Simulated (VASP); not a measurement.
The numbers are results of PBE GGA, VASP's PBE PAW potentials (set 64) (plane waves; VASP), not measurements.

A VASP calculation is set up with these files.

**INCAR**
```
LWAVE = .FALSE.
PREC = Accurate
GGA = PE
LREAL = .FALSE.   # projection in real space or not
SIGMA = 0.1   # width (eV)
ISMEAR = 0   # Gaussian
EDIFF = 1E-6   # SCF stop (eV)
ENCUT = 300   # plane-wave cut-off (eV)
ISIF = 2   # forces and stress, cell fixed
SYSTEM = Si2Mo
LCHARG = .FALSE.
LMAXMIX = 4   # l cut-off of mixed one-centre charges
NELM = 100
ALGO = Normal
LASPH = .TRUE.   # aspherical one-centre terms
```

**POSCAR**
```
Si2Mo
1.0
 -1.6186320000   1.6186320000   3.9483480000
  1.6186320000  -1.6186320000   3.9483480000
  1.6186320000   1.6186320000  -3.9483480000
Si Mo
2 1
Direct
  0.6645700000   0.6645700000   0.0000000000
  0.3354300000   0.3354300000   0.0000000000
  0.0000000000   0.0000000000   0.0000000000
```

KPOINTS:
```
Regular mesh
0
gamma
14 14 14
```

POTCAR, in this order: Si Mo_sv (PBE.64 set). Program: vasp_std.

At this cut-off the stress carries a Pulay error, which pulls relaxed volumes low.

Task: Predict the energy per atom (σ→0), pressure, band gap (on the k-mesh).

Result: 
```yaml
energy per atom (σ→0): -7.746 eV/atom
band gap (on the k-mesh): none (metal, semimetal or under 0.01 eV)
pressure: -3.16 GPa
```

File OSZICAR:
```
...
DAV:   7    -0.232762754627E+02    0.14155E+00   -0.12434E+00  8270   0.700E+00    0.414E+00
DAV:   8    -0.232407090598E+02    0.35566E-01   -0.12072E-01  8790   0.279E+00    0.452E-01
DAV:   9    -0.232399408143E+02    0.76825E-03   -0.22126E-03  8979   0.394E-01    0.254E-01
DAV:  10    -0.232398950047E+02    0.45810E-04   -0.73897E-04  8958   0.249E-01    0.553E-02
DAV:  11    -0.232398794295E+02    0.15575E-04   -0.29612E-04  8545   0.134E-01    0.419E-02
DAV:  12    -0.232398734146E+02    0.60149E-05   -0.31714E-05  8519   0.406E-02    0.999E-03
DAV:  13    -0.232398730030E+02    0.41156E-06   -0.11221E-06  5012   0.666E-03
   1 F= -.23239873E+02 E0= -.23239203E+02  d E =-.134006E-02
```

The structure comes from a computed database's Si2Mo entry; how it stands against other phases isn't given here. The cell was scaled from that entry's and not relaxed at this level, so the pressure is not that of an equilibrium cell.
